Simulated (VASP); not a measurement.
# GdIr3 (Pm-3m) in VASP: notebook, part 2 of 2

VASP 6.6.1. The steps go on from the part before.

### Step 3. Single point, PBEsol, collinear spin, ferromagnetic start (volume scaled by 1.040)

INCAR reads:

```
SYSTEM = GdIr3
PREC = Accurate
ENCUT = 520
EDIFF = 1E-6
ISMEAR = 0
SIGMA = 0.05
LREAL = .False.
LASPH = .True.
NELM = 150
ALGO = Normal
ISIF = 2
LWAVE = .False.
LCHARG = .True.
ISPIN = 2
MAGMOM = 7.55 0 0 0
LORBIT = 11
LMAXMIX = 6
GGA = PS
LELF = .True.
LVHAR = .True.
NBANDS = 34
```

KPOINTS reads:

```
regular mesh
0
Gamma
  8 8 8
  0 0 0
```

POSCAR reads:

```
GdIr3
1.0
    4.0677142567      0.0000000000      0.0000000000
    0.0000000000      4.0677142567      0.0000000000
    0.0000000000      0.0000000000      4.0677142567
Gd Ir
1 3
Direct
    0.0000000000      0.0000000000      0.0000000000
    0.0000000000      0.5000000000      0.5000000000
    0.5000000000      0.5000000000      0.0000000000
    0.5000000000      0.0000000000      0.5000000000
```

Potentials or basis: VASP PAW PBE potentials, release 64 (Gd, Ir).

Launch:

```bash
> cat potpaw_PBE.64/Gd/POTCAR potpaw_PBE.64/Ir/POTCAR > POTCAR
> mpirun -np 1 vasp_std > vasp.out
```

OUTCAR:

```text
SYSTEM = GdIr3
   PREC = Accurate
   ENCUT = 520
   EDIFF = 1E-6
   ISMEAR = 0
   LREAL = .False.
   LASPH = .True.
   NELM = 150
   ISIF = 2
   ISPIN = 2
   LORBIT = 11
   GGA = PS

 ion  position               nearest neighbor table
   1  0.000  0.000  0.000-   2 2.88   3 2.88   4 2.88   2 2.88   4 2.88   2 2.88   3 2.88   2 2.88
                             3 2.88   4 2.88   4 2.88   3 2.88
   2  0.000  0.500  0.500-   1 2.88   3 2.88   4 2.88   1 2.88   3 2.88   1 2.88   4 2.88   1 2.88
                             3 2.88   4 2.88   3 2.88   4 2.88
   3  0.500  0.500  0.000-   1 2.88   2 2.88   4 2.88   2 2.88   4 2.88   1 2.88   4 2.88   4 2.88
                             1 2.88   2 2.88   2 2.88   1 2.88
   4  0.500  0.000  0.500-   1 2.88   2 2.88   3 2.88   1 2.88   3 2.88   2 2.88   3 2.88   3 2.88
                             1 2.88   2 2.88   1 2.88   2 2.88

  LATTYP: Found a simple cubic cell.
 ALAT       =     4.0677142567

  Lattice vectors:

[... 1991 lines left out ...]
  --------------------------------------------------------------------------------------
  -------------------------------------------------------------------------------------
  Total       -3.2918493     -3.2918493     -3.2918493      0.0000000      0.0000000     -0.0000000
  in kB      -78.3608644    -78.3608644    -78.3608644      0.0000000      0.0000000     -0.0000000
  external PRESSURE =     -78.3608644 kB  Pullay stress =       0.0000000 kB

 VOLUME and BASIS-vectors are now :
 -----------------------------------------------------------------------------
  energy-cutoff  :      520.00
  volume of cell :       67.31
      direct lattice vectors                 reciprocal lattice vectors
     4.067714257  0.000000000  0.000000000     0.245838310  0.000000000  0.000000000
     0.000000000  4.067714257  0.000000000     0.000000000  0.245838310  0.000000000
     0.000000000  0.000000000  4.067714257     0.000000000  0.000000000  0.245838310

 POSITION                                       TOTAL-FORCE (eV/Angst)
 -----------------------------------------------------------------------------------
      0.00000      0.00000      0.00000         0.000000      0.000000      0.000000
      0.00000      2.03386      2.03386         0.000000      0.000000      0.000000
      2.03386      2.03386      0.00000         0.000000      0.000000      0.000000
      2.03386      0.00000      2.03386         0.000000      0.000000      0.000000
 -----------------------------------------------------------------------------------
    total drift:                                0.000000      0.000000     -0.000000

  FREE ENERGIE OF THE ION-ELECTRON SYSTEM (eV)
  ---------------------------------------------------
  free  energy   TOTEN  =       -42.7828716838 eV

  energy  without entropy=      -42.7753974750  energy(sigma->0) =      -42.77913458

 total charge

# of ion       s       p       d       f       tot
--------------------------------------------------
    1        2.060   5.620   0.697   7.036  15.412
    2        0.670   0.484   7.006   0.000   8.160
    3        0.670   0.484   7.006   0.000   8.160
    4        0.670   0.484   7.006   0.000   8.160
--------------------------------------------------
tot          4.069   7.072  21.715   7.036  39.891

 magnetization (x)

# of ion       s       p       d       f       tot
--------------------------------------------------
    1        0.002  -0.061   0.063   6.749   6.753
    2       -0.003   0.007  -0.047   0.000  -0.043
    3       -0.003   0.007  -0.047   0.000  -0.043
    4       -0.003   0.007  -0.047   0.000  -0.043
--------------------------------------------------
tot         -0.008  -0.041  -0.077   6.749   6.623
```

OSZICAR:

```text
N       E                     dE             d eps       ncg     rms          rms(c)
DAV:   1     0.334370783720E+03    0.33437E+03   -0.17522E+04  6946   0.640E+03
DAV:   2     0.222664608599E+02   -0.31210E+03   -0.27786E+03  6332   0.724E+02
DAV:   3    -0.357833473972E+02   -0.58050E+02   -0.53026E+02  6348   0.183E+02
DAV:   4    -0.426337432921E+02   -0.68504E+01   -0.66625E+01  8522   0.623E+01
DAV:   5    -0.435768132137E+02   -0.94307E+00   -0.93633E+00  9126   0.179E+01    0.709E+01
DAV:   6    -0.432266024990E+02    0.35021E+00   -0.18755E+01  6816   0.107E+02    0.841E+01
DAV:   7    -0.428922725513E+02    0.33433E+00   -0.17090E+00  8104   0.170E+01    0.316E+01
DAV:   8    -0.427956477891E+02    0.96625E-01   -0.42967E-01  8392   0.226E+01    0.145E+01
DAV:   9    -0.427823606553E+02    0.13287E-01   -0.11768E-01  8440   0.109E+01    0.983E+00
DAV:  10    -0.427836179741E+02   -0.12573E-02   -0.18110E-02  8096   0.299E+00    0.939E+00
DAV:  11    -0.427818354938E+02    0.17825E-02   -0.12785E-02  7396   0.751E+00    0.371E+00
DAV:  12    -0.427829251345E+02   -0.10896E-02   -0.52028E-03  6998   0.482E+00    0.182E+00
DAV:  13    -0.427828516112E+02    0.73523E-04   -0.10980E-03  8712   0.134E+00    0.415E-01
DAV:  14    -0.427828661314E+02   -0.14520E-04   -0.28884E-04  9278   0.237E-01    0.179E-01
DAV:  15    -0.427828733059E+02   -0.71745E-05   -0.10952E-04  8688   0.515E-02    0.205E-01
DAV:  16    -0.427828715487E+02    0.17572E-05   -0.93926E-06  6048   0.107E-01    0.189E-01
DAV:  17    -0.427828716838E+02   -0.13515E-06   -0.15122E-06  3396   0.169E-02
   1 F= -.42782872E+02 E0= -.42779135E+02  d E =-.747421E-02  mag=     6.8389
```

stdout:

```text
POSCAR found type information on POSCAR GdIr
 POSCAR found :  2 types and       4 ions
 scaLAPACK will be used
 -----------------------------------------------------------------------------
|                                                                             |
|                                                                             |
|     You enforced a specific xc type in the INCAR file but a different       |
|     I HOPE YOU KNOW WHAT YOU ARE DOING!                                     |
|                                                                             |
 -----------------------------------------------------------------------------

 LDA part: xc-table for (Slater+PW92), standard interpolation
 POSCAR, INCAR and KPOINTS ok, starting setup
 FFT: planning ... GRIDC
 FFT: planning ... GRID_SOFT
 FFT: planning ... GRID
 WAVECAR not read
 entering main loop
```

It took 1.7 min on 1 thread of Intel Xeon 6975P-C (Granite Rapids), shared host; peak memory 0.29 GiB.

Results:

- Free energy: -42.7829 eV
- Pressure: -7.8 GPa
- Net moment: 6.84 μB per cell
- Site moments: Gd +6.75; Ir -0.04 μB
- Valence electrons inside the program's atomic spheres: Gd 15.41; Ir 8.16

Levels at points of the mesh, in eV from the Fermi level:
Spin up:
```tsv
k point	band 23	band 24	band 25	band 26	band 27	band 28	band 29	band 30
(0.00, 0.00, 0.00)	0.07	1.16	1.62	1.62	1.62	3.50	3.50	3.50
(0.50, 0.00, 0.00)	-1.34	-0.72	-0.61	-0.61	0.38	1.63	2.70	2.70
(0.50, 0.50, 0.00)	-1.43	-1.09	-1.09	-0.84	-0.54	-0.23	3.03	3.03
(0.50, 0.50, 0.50)	-1.22	0.03	1.18	1.18	1.18	2.12	2.12	2.12
```
Spin down:
```
           k point  band 16  band 17  band 18  band 19  band 20  band 21  band 22  band 23
(0.00, 0.00, 0.00)     0.03     1.13     1.60     1.60     1.60     2.20     2.20     2.20
(0.50, 0.00, 0.00)    -1.44    -1.22    -0.90    -0.90     0.24     1.61     2.60     2.60
(0.50, 0.50, 0.00)    -1.46    -1.34    -1.34    -0.84    -0.56    -0.54     2.44     2.44
(0.50, 0.50, 0.50)    -1.16    -0.27     1.16     1.16     1.16     2.05     2.05     2.05
```

Caveat: the PAW data sets were made with another functional, which shifts forces and pressure a little; spin-orbit coupling is left out, which moves the levels of the heavy elements; without U or exact exchange the f levels are misplaced, which can shift volumes.
